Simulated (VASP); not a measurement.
# YS (Cmcm) in VASP: single point with PBE

Aim: the single point of YS with PBE.

All numbers are computed with VASP 6.6.1; they aren't measurements. Logs are shortened: lines on timing, memory, paths and dates and some standing lists are left out, and cuts for length are marked.

## Step 1: The cell of the first run

Symmetry: Cmcm, No. 63, orthorhombic system. Conventional cell: a = 4.274 Å, b = 11.828 Å, c = 4.304 Å, α = 90.00°, β = 90.00°, γ = 90.00°. Within 3.5 Å of Y (site symmetry m2m) lie 5 S at 2.67 to 3.03 Å. S (site symmetry m2m) has 5 Y at 2.67 to 3.03 Å within 3.5 Å.

## Step 2: Single point, PBE

INCAR reads:

```
SYSTEM = YS
PREC = Accurate ; ENCUT = 500
EDIFF = 1E-6 ; ISMEAR = -1
SIGMA = 0.1 ; LREAL = .FALSE.
LASPH = .TRUE. ; NELM = 120
ALGO = Normal ; ISIF = 2
LWAVE = .FALSE. ; LCHARG = .TRUE.
GGA = PE ; LELF = .TRUE.
LVHAR = .TRUE. ; NBANDS = 25
GGA_COMPAT = .FALSE.
```

KPOINTS reads:

```
Automatic mesh
0
G
  6 6 6
  0 0 0
```

POSCAR reads:

```
YS
1.0
    4.2738450000      0.0000001807      0.0000000000
    2.1369227500     -5.9141439097      0.0000000000
    0.0000000000      0.0000000000     -4.3037250000
Y S
2 2
Direct
    0.1408613310      0.7182773381      0.7500000000
    0.8591386690      0.2817226619      0.2500000000
    0.3666380507      0.2667238986      0.7500000000
    0.6333619493      0.7332761014      0.2500000000
```

Potentials or basis: VASP PAW PBE potentials, release 64 (Y_sv, S).

Run with:

```
$ cat potpaw_PBE.64/Y_sv/POTCAR potpaw_PBE.64/S/POTCAR > POTCAR
$ mpirun -np 1 vasp_std > vasp.out
```

OUTCAR:

```text
SYSTEM = YS
   PREC = Accurate
   ENCUT = 500
   EDIFF = 1E-6
   ISMEAR = -1
   LREAL = .FALSE.
   LASPH = .TRUE.
   NELM = 120
   ISIF = 2
   GGA = PE

 ion  position               nearest neighbor table
   1  0.141  0.718  0.750-   3 2.67   4 3.03   4 3.03   4 3.03   4 3.03   2 3.97   2 3.97   2 3.98
                             2 3.98   2 3.98   2 3.98
   2  0.859  0.282  0.250-   4 2.67   3 3.03   3 3.03   3 3.03   3 3.03   1 3.97   1 3.97   1 3.98
                             1 3.98   1 3.98   1 3.98
   3  0.367  0.267  0.750-   1 2.67   2 3.03   2 3.03   2 3.03   2 3.03
   4  0.633  0.733  0.250-   2 2.67   1 3.03   1 3.03   1 3.03   1 3.03

  LATTYP: Found a base centered orthorhombic cell.
 ALAT       =     4.2738450000
 B/A-ratio  =     2.7675987314
 C/A-ratio  =     1.0069913626

  Lattice vectors:

 A1 = (   2.1369222500,   5.9141440904,   0.0000000000)
 A2 = (   2.1369227500,  -5.9141439097,   0.0000000000)
 A3 = (   0.0000000000,   0.0000000000,  -4.3037250000)

Analysis of symmetry for initial positions (statically):
=====================================================================
 Subroutine PRICEL returns:
 Original cell was already a primitive cell.

 Routine SETGRP: Setting up the symmetry group for a
 base centered orthorhombic supercell.

 Subroutine GETGRP returns: Found  8 space group operations
 (whereof  4 operations were pure point group operations)
 out of a pool of  8 trial point group operations.

The static configuration has the point symmetry C_2h.
 The point group associated with its full space group is D_2h.

Analysis of symmetry for dynamics (positions and initial velocities):
=====================================================================
 Subroutine PRICEL returns:
 Original cell was already a primitive cell.

 Routine SETGRP: Setting up the symmetry group for a
 base centered orthorhombic supercell.

 Subroutine GETGRP returns: Found  8 space group operations
 (whereof  4 operations were pure point group operations)
 out of a pool of  8 trial point group operations.

The dynamic configuration has the point symmetry C_2h.
 The point group associated with its full space group is D_2h.

 Subroutine INISYM returns: Found  8 space group operations
 (whereof  4 operations are pure point group operations),
 and found     1 'primitive' translations

----------------------------------------------------------------------------------------

                                     Primitive cell

  volume of cell :     108.7815

  direct lattice vectors                    reciprocal lattice vectors
     4.273845000  0.000000181  0.000000000     0.233981341  0.084543098  0.000000000
     2.136922750 -5.914143910  0.000000000     0.000000007 -0.169086177  0.000000000
     0.000000000  0.000000000 -4.303725000     0.000000000  0.000000000 -0.232356854

  length of vectors
     4.273845000  6.288365211  4.303725000     0.248786663  0.169086177  0.232356854

  position of ions in fractional coordinates (direct lattice)
     0.140861331  0.718277338  0.750000000
     0.859138669  0.281722662  0.250000000
     0.366638051  0.266723899  0.750000000
     0.633361949  0.733276101  0.250000000

  ion indices of the primitive-cell ions
   primitive index   ion index
                 1           1
                 2           2
                 3           3
                 4           4

----------------------------------------------------------------------------------------

 KPOINTS: Automatic mesh

Automatic generation of k-mesh.
 Grid dimensions read from file:
 generate k-points for:    6    6    6

 Generating k-lattice:

  Cartesian coordinates                     Fractional coordinates (reciprocal lattice)
     0.038996890  0.014090516  0.000000000     0.166666667 -0.000000000  0.000000000
     0.000000001 -0.028181030  0.000000000    -0.000000000  0.166666667  0.000000000
     0.000000000  0.000000000 -0.038726142     0.000000000  0.000000000  0.166666667

  Length of vectors
     0.041464444  0.028181030  0.038726142

  Shift w.r.t. Gamma in fractional coordinates (k-lattice)
     0.000000000  0.000000000  0.000000000

 Subroutine IBZKPT returns following result:
 ===========================================

 Found     52 irreducible k-points:

 Following reciprocal coordinates:
            Coordinates               Weight
  0.000000  0.000000  0.000000      1.000000
  0.166667 -0.000000  0.000000      4.000000
  0.333333 -0.000000  0.000000      4.000000
  0.500000  0.000000  0.000000      2.000000
  0.000000  0.166667  0.000000      2.000000
  0.333333  0.166667  0.000000      2.000000
[... 16 lines left out ...]
  0.000000  0.333333  0.166667      4.000000
 -0.333333  0.333333  0.166667      4.000000
 [... further k-points ...]
   k-points           NKPTS =     52   k-points in BZ     NKDIM =     52   number of bands    NBANDS=     25
   number of dos      NEDOS =    301   number of ions     NIONS =      4
   total plane-waves  NPLWV =  49152
   dimension x,y,z NGX =    32 NGY =   48 NGZ =   32
   dimension x,y,z NGXF=    64 NGYF=   96 NGZF=   64
   ions per type =               2   2
   NGX,Y,Z   is equivalent  to a cutoff of  12.45, 12.69, 12.36 a.u.
   NGXF,Y,Z  is equivalent  to a cutoff of  24.90, 25.38, 24.72 a.u.
 SYSTEM =  YS
   PREC   = accura    normal or accurate (medium, high low for compatibility)
   ISTART =      0    job   : 0-new  1-cont  2-samecut
   ICHARG =      2    charge: 1-file 2-atom 10-const
   ISPIN  =      1    spin polarized calculation?
   LNONCOLLINEAR =      F non collinear calculations
   LSORBIT =      F    spin-orbit coupling
   LASPH  =      T    aspherical Exc in radial PAW
   ENCUT  =  500.0 eV  36.75 Ry    6.06 a.u.   7.79 11.47  7.85*2*pi/ulx,y,z
   NELM   =    120;   NELMIN=  2; NELMDL= -5     # of ELM steps
   EDIFF  = 0.1E-05   stopping-criterion for ELM
   LREAL  =      F    real-space projection
   EDIFFG = 0.1E-04   stopping-criterion for IOM
   NSW    =      0    number of steps for IOM
   IBRION =     -1    ionic relax: 0-MD 1-quasi-New 2-CG
   NFREE  =      0    steps in history (QN), initial steepest desc. (CG)
   ISIF   =      2    stress and relaxation
   ISYM   =      2    0-nonsym 1-usesym 2-fastsym
   POTIM  = 0.5000    time-step for ionic-motion
   TEBEG  =    0.0;   TEEND  =   0.0 temperature during run
   PSTRESS=    0.0 pullay stress
   NELECT =      34.0000    total number of electrons
   NUPDOWN=      -1.0000    fix difference up-down
   EMIN   =  10.00;   EMAX   =-10.00  energy-range for DOS
   EFERMI =   0.00;   METHOD = LEGACY
   ISMEAR =    -1;   SIGMA  =   0.10  broadening in eV -4-tet -1-fermi 0-gaus
   EFERMI_NEDOS =   21; number of points for ismear=-14 and -15
   IALGO  =     38    algorithm
   IMIX   =      4    mixing-type and parameters
     AMIX     =   0.40;   BMIX     =  1.00
     AMIX_MAG =   1.60;   BMIX_MAG =  1.00
  volume/ion in A,a.u.               =      27.20       183.52
  Fermi-wavevector in a.u.,A,eV,Ry     =   1.111005  2.099495 16.794113  1.234332
  Thomas-Fermi vector in A             =   2.247563
   LORBIT       =      0    0 simple, 1 ext, 2 COOP (PROOUT), +10 PAW based schemes
   GGA     = PE    functional components
   LHFCALC =     F    Hartree Fock is set to
   AEXX    =    0.0000 exact exchange contribution
   IVDW    =     0    specifies the selected vdW correction
   LEPSILON=     F    determine dielectric tensor
   LRPA    =     F    only Hartree local field effects (RPA)
 non-spin polarized calculation
  energy-cutoff  :      500.00
  volume of cell :      108.78
 maximum number of plane-waves:      2800
   NGX = 15   NGY = 23   NGZ = 15

 number of electron      33.9999999 magnetization

 Free energy of the ion-electron system (eV)
  ---------------------------------------------------
  ext. energy  EPLUGINS =         0.00000000
  ---------------------------------------------------
  free energy    TOTEN  =       -27.25702245 eV

  energy without entropy =      -27.14079277  energy(sigma->0) =      -27.19890761

 E-fermi :   4.6130     XC(G=0):  -9.3057

 val. band max:        4.6105615374   @ k =   0.1667  -0.0000   0.1667
 cond. band min:       4.6144950777   @ k =   0.0000   0.0000   0.3333
 fundamental gap:      0.0039335403
 Fermi energy:         4.6129713248

 k-point     1 :       0.0000    0.0000    0.0000
  band No.  band energies     occupation
      1     -39.3822      2.00000
      2     -39.3652      2.00000
      3     -19.3996      2.00000
      4     -19.3610      2.00000
      5     -19.3601      2.00000
      6     -19.3201      2.00000
[... 17 lines left out ...]
     24       6.1934      0.00000
     25       6.3296      0.00000

 k-point     2 :       0.1667   -0.0000    0.0000
  band No.  band energies     occupation
      1     -39.3807      2.00000
      2     -39.3657      2.00000
      3     -19.4030      2.00000
      4     -19.3792      2.00000
      5     -19.3547      2.00000
      6     -19.3267      2.00000
[... 17 lines left out ...]
     24       6.6714      0.00000
     25       7.0494      0.00000

 k-point     3 :       0.3333   -0.0000    0.0000
  band No.  band energies     occupation
      1     -39.3770      2.00000
      2     -39.3673      2.00000
      3     -19.4221      2.00000
      4     -19.4153      2.00000
      5     -19.3394      2.00000
      6     -19.3238      2.00000
[... 17 lines left out ...]
     24       7.2654      0.00000
     25       7.5854      0.00000

 k-point     4 :       0.5000    0.0000    0.0000
  band No.  band energies     occupation
      1     -39.3743      2.00000
      2     -39.3689      2.00000
      3     -19.4354      2.00000
      4     -19.4330      2.00000
      5     -19.3280      2.00000
      6     -19.3147      2.00000
[... 17 lines left out ...]
     24       7.1896      0.00000
     25       8.2978      0.00000
[... 477 lines left out ...]
 k-point    22 :      -0.1667    0.1667    0.1667
  band No.  band energies     occupation
      1     -39.3776      2.00000
      2     -39.3678      2.00000
      3     -19.3963      2.00000
      4     -19.3801      2.00000
      5     -19.3554      2.00000
      6     -19.3176      2.00000
[... 17 lines left out ...]
     24       6.9447      0.00000
     25       7.2122      0.00000

 k-point    23 :       0.0000    0.3333    0.1667
  band No.  band energies     occupation
      1     -39.3776      2.00000
      2     -39.3689      2.00000
      3     -19.3930      2.00000
      4     -19.3623      2.00000
      5     -19.3547      2.00000
      6     -19.3145      2.00000
[... 17 lines left out ...]
     24       6.8670      0.00000
     25       6.9508      0.00000

 k-point    24 :      -0.3333    0.3333    0.1667
  band No.  band energies     occupation
      1     -39.3719      2.00000
      2     -39.3715      2.00000
      3     -19.4217      2.00000
      4     -19.4026      2.00000
      5     -19.3544      2.00000
      6     -19.3256      2.00000
[... 17 lines left out ...]
     24       6.9778      0.00000
     25       7.5557      0.00000

 [... further k-points ...]
[... 5 lines left out ...]
  --------------------------------------------------------------------------------------
  -------------------------------------------------------------------------------------
  Total       -9.1110534     -0.8469320     -9.8293110     -0.0000003      0.0000000      0.0000000
  in kB     -134.1911889    -12.4739480   -144.7699698     -0.0000051      0.0000000      0.0000000
  external PRESSURE =     -97.1450355 kB  Pullay stress =       0.0000000 kB

 VOLUME and BASIS-vectors are now :
 -----------------------------------------------------------------------------
  energy-cutoff  :      500.00
  volume of cell :      108.78
      direct lattice vectors                 reciprocal lattice vectors
     4.273845000  0.000000181  0.000000000     0.233981341  0.084543098  0.000000000
     2.136922750 -5.914143910  0.000000000     0.000000007 -0.169086177  0.000000000
     0.000000000  0.000000000 -4.303725000     0.000000000  0.000000000 -0.232356854

 POSITION                                       TOTAL-FORCE (eV/Angst)
 -----------------------------------------------------------------------------------
      2.13692     -4.24800     -3.22779        -0.000000      0.009389      0.000000
      4.27385     -1.66615     -1.07593         0.000000     -0.009389     -0.000000
      2.13692     -1.57744     -3.22779        -0.000000      0.000536     -0.000000
      4.27385     -4.33670     -1.07593         0.000000     -0.000536      0.000000
 -----------------------------------------------------------------------------------
    total drift:                               -0.000000      0.000000     -0.000000

  FREE ENERGIE OF THE ION-ELECTRON SYSTEM (eV)
  ---------------------------------------------------
  free  energy   TOTEN  =       -27.2570224471 eV

  energy  without entropy=      -27.1407927742  energy(sigma->0) =      -27.19890761
```

Wall time 2.4 min (1 thread of Intel Xeon (Emerald Rapids), shared host); peak memory 0.29 GiB.

Results:

* Free energy: -27.2570 eV
* Pressure: -9.7 GPa
* Largest force: 0.009 eV/Å
* Band gap on the k mesh: zero (bands 17 and 18 overlap by 2.09 eV)

Forces in eV/Å, atoms in the order of the input:
```
Y    0.000  0.009  0.000
Y    0.000 -0.009  0.000
S    0.000  0.001  0.000
S    0.000 -0.001  0.000
```

Caveat: the stress differs along the axes, from -14 to -1 GPa.
